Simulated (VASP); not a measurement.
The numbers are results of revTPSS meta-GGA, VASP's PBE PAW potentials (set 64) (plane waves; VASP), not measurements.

VASP ran on this input.

### KPOINTS
```
Regular mesh
0
G
 5 5 5
0 0 0
```

**POSCAR**
```
KTaO3
1
    3.9900000000     0.0000000000     0.0000000000
    0.0000000000     3.9900000000     0.0000000000
    0.0000000000     0.0000000000     3.9900000000
K Ta O
1 1 3
Direct
  0.0000000000   0.0000000000   0.0000000000
  0.5000000000   0.5000000000   0.5000000000
  0.5000000000   0.0000000000   0.5000000000
  0.0000000000   0.5000000000   0.5000000000
  0.5000000000   0.5000000000   0.0000000000
```

### INCAR
```
# general
SYSTEM =KTaO3
PREC   =Accurate
ENCUT  =520   # plane-wave cut-off (eV)
LREAL  =.False.
LASPH  =.True.   # aspherical one-centre terms

# electronic loop
EDIFF  =1E-6   # SCF stop (eV)
NELM   =100   # most electronic steps
ALGO   =Normal   # blocked Davidson
LMAXMIX=6
LMIXTAU=.True.

# smearing
ISMEAR =0   # Gaussian
SIGMA  =0.05

# functional
METAGGA=RTPSS

# ions
IBRION =2   # conjugate gradients
NSW    =60   # most ionic steps
ISIF   =3
EDIFFG =-0.02   # ionic stop

# output
LWAVE  =.False.
LCHARG =.False.
```

POTCAR, in this order: K_sv Ta_pv O (PBE.64 set). Program: vasp_std.

Output

### OUTCAR
```
 ion  position               nearest neighbor table
   1  0.000  0.000  0.000-   3 2.82   4 2.82   5 2.82   3 2.82   4 2.82   4 2.82   5 2.82   4 2.82
                             3 2.82   5 2.82   3 2.82   5 2.82   2 3.46   2 3.46   2 3.46   2 3.46
   2  0.500  0.500  0.500-   3 2.00   4 2.00   5 2.00   5 2.00   3 2.00   4 2.00   1 3.46   1 3.46
                             1 3.46   1 3.46   1 3.46   1 3.46   1 3.46   1 3.46
   3  0.500  0.000  0.500-   2 2.00   2 2.00   1 2.82   1 2.82   1 2.82   1 2.82
   4  0.000  0.500  0.500-   2 2.00   2 2.00   1 2.82   1 2.82   1 2.82   1 2.82
   5  0.500  0.500  0.000-   2 2.00   2 2.00   1 2.82   1 2.82   1 2.82   1 2.82
  LATTYP: Found a simple cubic cell.
 ALAT       =     3.9900000000
 Subroutine PRICEL returns:
 Original cell was already a primitive cell.
 Subroutine GETGRP returns: Found 48 space group operations
The static configuration has the point symmetry O_h .
The dynamic configuration has the point symmetry O_h .
 Subroutine INISYM returns: Found 48 space group operations
 Subroutine IBZKPT returns following result:
 Found     10 irreducible k-points:

 Following reciprocal coordinates:
            Coordinates               Weight
  0.000000  0.000000  0.000000      1.000000
  0.200000  0.000000  0.000000      6.000000
  0.400000  0.000000  0.000000      6.000000
  0.200000  0.200000  0.000000     12.000000
...
```

**OSZICAR**
```
       N       E                     dE             d eps       ncg     rms          rms(c)
DAV:   1     0.458060720099E+03    0.45806E+03   -0.23074E+04   467   0.204E+03
DAV:   2     0.579010926316E+02   -0.40016E+03   -0.39176E+03   636   0.543E+02
DAV:   3     0.295084124300E+02   -0.28393E+02   -0.27491E+02   588   0.140E+02
DAV:   4     0.279624104529E+02   -0.15460E+01   -0.15429E+01   880   0.349E+01
DAV:   5     0.279492987764E+02   -0.13112E-01   -0.13105E-01   551   0.268E+00    0.124E+02
DAV:   6    -0.108954012430E+02   -0.38845E+02   -0.37363E+02   495   0.231E+02    0.502E+01
DAV:   7    -0.869745119623E+01    0.21980E+01   -0.13269E+01   658   0.323E+01    0.304E+01
DAV:   8    -0.798867747985E+01    0.70877E+00   -0.26754E+00   565   0.112E+01    0.173E+01
DAV:   9    -0.815108067564E+01   -0.16240E+00   -0.98658E-01   655   0.104E+01    0.658E+00
DAV:  10    -0.820783143891E+01   -0.56751E-01   -0.80997E-01   687   0.889E+00    0.219E+00
DAV:  11    -0.854122427127E+01   -0.33339E+00   -0.11897E-01   502   0.372E+00    0.224E-01
DAV:  12    -0.856033100765E+01   -0.19107E-01   -0.70784E-03   596   0.891E-01    0.110E-01
DAV:  13    -0.856104579601E+01   -0.71479E-03   -0.70692E-04   698   0.215E-01    0.875E-02
DAV:  14    -0.856099268545E+01    0.53111E-04   -0.87068E-04   752   0.185E-01    0.546E-02
DAV:  15    -0.856107712131E+01   -0.84436E-04   -0.23208E-04   782   0.108E-01    0.210E-02
DAV:  16    -0.856112955800E+01   -0.52437E-04   -0.39982E-05   670   0.587E-02    0.536E-03
DAV:  17    -0.856115335397E+01   -0.23796E-04   -0.69929E-06   634   0.263E-02    0.224E-03
DAV:  18    -0.856115424060E+01   -0.88663E-06   -0.16033E-06   540   0.105E-02
   1 F= -.85611542E+01 E0= -.85611542E+01  d E =-.856115E+01
       N       E                     dE             d eps       ncg     rms          rms(c)
DAV:   1    -0.875461683427E+01   -0.19346E+00   -0.88468E+00   530   0.281E+01    0.522E+00
DAV:   2    -0.857741661079E+01    0.17720E+00   -0.81408E-01   517   0.637E+00    0.243E+00
DAV:   3    -0.854804151721E+01    0.29375E-01   -0.10661E-01   673   0.331E+00    0.886E-01
DAV:   4    -0.855016953606E+01   -0.21280E-02   -0.40200E-02   646   0.141E+00    0.396E-01
DAV:   5    -0.854967373143E+01    0.49580E-03   -0.10595E-02   688   0.883E-01    0.206E-01
DAV:   6    -0.855248443669E+01   -0.28107E-02   -0.36809E-03   516   0.505E-01    0.606E-02
DAV:   7    -0.855281316929E+01   -0.32873E-03   -0.25090E-04   666   0.142E-01    0.220E-02
DAV:   8    -0.855278113490E+01    0.32034E-04   -0.10124E-04   583   0.110E-01    0.143E-02
DAV:   9    -0.855285480631E+01   -0.73671E-04   -0.69903E-05   509   0.964E-02    0.378E-03
DAV:  10    -0.855287383170E+01   -0.19025E-04   -0.91377E-06   516   0.346E-02    0.143E-03
DAV:  11    -0.855287322970E+01    0.60200E-06   -0.37426E-07   398   0.692E-03
   2 F= -.85528732E+01 E0= -.85528732E+01  d E =0.828101E-02
       N       E                     dE             d eps       ncg     rms          rms(c)
DAV:   1    -0.864214916338E+01   -0.89275E-01   -0.29552E+00   488   0.160E+01    0.298E+00
DAV:   2    -0.857848389695E+01    0.63665E-01   -0.28431E-01   509   0.383E+00    0.138E+00
DAV:   3    -0.857003577013E+01    0.84481E-02   -0.38692E-02   627   0.194E+00    0.433E-01
DAV:   4    -0.857118376766E+01   -0.11480E-02   -0.12836E-02   772   0.806E-01    0.191E-01
DAV:   5    -0.857085609274E+01    0.32767E-03   -0.27418E-03   591   0.499E-01    0.981E-02
DAV:   6    -0.857167646784E+01   -0.82038E-03   -0.19784E-03   509   0.394E-01    0.362E-02
DAV:   7    -0.857216130326E+01   -0.48484E-03   -0.23316E-04   523   0.136E-01    0.137E-02
DAV:   8    -0.857215581778E+01    0.54855E-05   -0.32625E-05   778   0.547E-02    0.822E-03
DAV:   9    -0.857217099741E+01   -0.15180E-04   -0.17646E-05   605   0.442E-02    0.208E-03
DAV:  10    -0.857217432023E+01   -0.33228E-05   -0.14347E-06   366   0.134E-02    0.104E-03
DAV:  11    -0.857217420284E+01    0.11739E-06   -0.13490E-07   307   0.340E-03
   3 F= -.85721742E+01 E0= -.85721742E+01  d E =-.110200E-01
```

### OUTCAR
```
------------------------ aborting loop because EDIFF is reached ----------------------------------------
  FORCE on cell =-STRESS in cart. coord.  units (eV):
  Direction    XX          YY          ZZ          XY          YZ          ZX
  --------------------------------------------------------------------------------------
  Total       -0.0059976     -0.0059976     -0.0059976      0.0000000      0.0000000      0.0000000
  in kB       -0.1487882     -0.1487882     -0.1487882      0.0000000      0.0000000      0.0000000
  external PRESSURE =      -0.1487882 kB  Pullay stress =       0.0000000 kB
  volume of cell :       64.58
      direct lattice vectors                 reciprocal lattice vectors
     4.012121237 -0.000000000  0.000000000     0.249244711 -0.000000000  0.000000000
     0.000000000  4.012121237  0.000000000     0.000000000  0.249244711  0.000000000
    -0.000000000 -0.000000000  4.012121237    -0.000000000 -0.000000000  0.249244711
 POSITION                                       TOTAL-FORCE (eV/Angst)
 -----------------------------------------------------------------------------------
      0.00000      0.00000      0.00000         0.000000      0.000000      0.000000
      2.00606      2.00606      2.00606         0.000000      0.000000      0.000000
      2.00606     -0.00000      2.00606        -0.000000     -0.000000      0.000000
     -0.00000      2.00606      2.00606        -0.000000     -0.000000      0.000000
      2.00606      2.00606      0.00000        -0.000000     -0.000000      0.000000
 -----------------------------------------------------------------------------------
    total drift:                                0.000000      0.000000     -0.000000
  FREE ENERGIE OF THE ION-ELECTRON SYSTEM (eV)
  ---------------------------------------------------
  free  energy   TOTEN  =        -8.5721742028 eV

  energy  without entropy=       -8.5721742028  energy(sigma->0) =       -8.57217420

 reached required accuracy - stopping structural energy minimisation
```
(Selected blocks of OUTCAR.)

File CONTCAR:
```
KTaO3
   1.00000000000000
     4.0121212366679790   -0.0000000000000000    0.0000000000000000
     0.0000000000000000    4.0121212366679790    0.0000000000000000
    -0.0000000000000000   -0.0000000000000000    4.0121212366679790
  K               Ta              O
     1     1     3
Direct
     0.0000000000000000    0.0000000000000000    0.0000000000000000
     0.5000000000000000    0.5000000000000000    0.5000000000000000
     0.5000000000000000    0.0000000000000000    0.5000000000000000
     0.0000000000000000    0.5000000000000000    0.5000000000000000
     0.5000000000000000    0.5000000000000000    0.0000000000000000
```

The compound is KTaO3 in the cubic perovskite structure. This run relaxes it. Symmetry was kept, so distortions that lower it aren't found. The start is an ideal cubic cell with a lattice constant of 3.99 Å.
